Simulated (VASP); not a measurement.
Method: LDA (Ceperley-Alder, Perdew-Zunger), VASP's LDA PAW potentials (set 64) (plane waves; VASP).

Input for VASP

POSCAR:
```
W
1
   -1.5606029803     1.5606029803     1.5606029803
    1.5606029803    -1.5606029803     1.5606029803
    1.5606029803     1.5606029803    -1.5606029803
W
1
Direct
  1.0000000000   1.0000000000   1.0000000000
```

### KPOINTS
```
Automatic
0
G
 15 15 15
0 0 0
```

**INCAR**
```
! general
SYSTEM   =  W
PREC     =  Accurate
ENCUT    =  400
LREAL    =  .FALSE.
LASPH    =  .TRUE.

! electronic loop
EDIFF    =  1E-8
NELM     =  100
ALGO     =  Normal
LMAXMIX  =  6

! smearing
ISMEAR   =  1
SIGMA    =  0.1

! ions
IBRION   =  1
NSW      =  30
ISIF     =  2
EDIFFG   =  -0.001

! output
LWAVE    =  .FALSE.
LCHARG   =  .FALSE.
```

POTCAR, in this order: W_sv (LDA.64 set). Program: vasp_std.

What will the output report for the number of irreducible k-points (NKPTS), largest plane-wave count, number of space-group operations, FFT grid (NGX, NGY, NGZ)?

```
Property                                       Value
--------------------------------------  ------------
number of irreducible k-points (NKPTS)           120
largest plane-wave count                         285
number of space-group operations                  48
FFT grid (NGX, NGY, NGZ)                18 × 18 × 18
```

The compound is W in the bcc structure. This cell is one point of a volume scan, at 0.98 of the reference volume. The start is the result of an earlier pass.
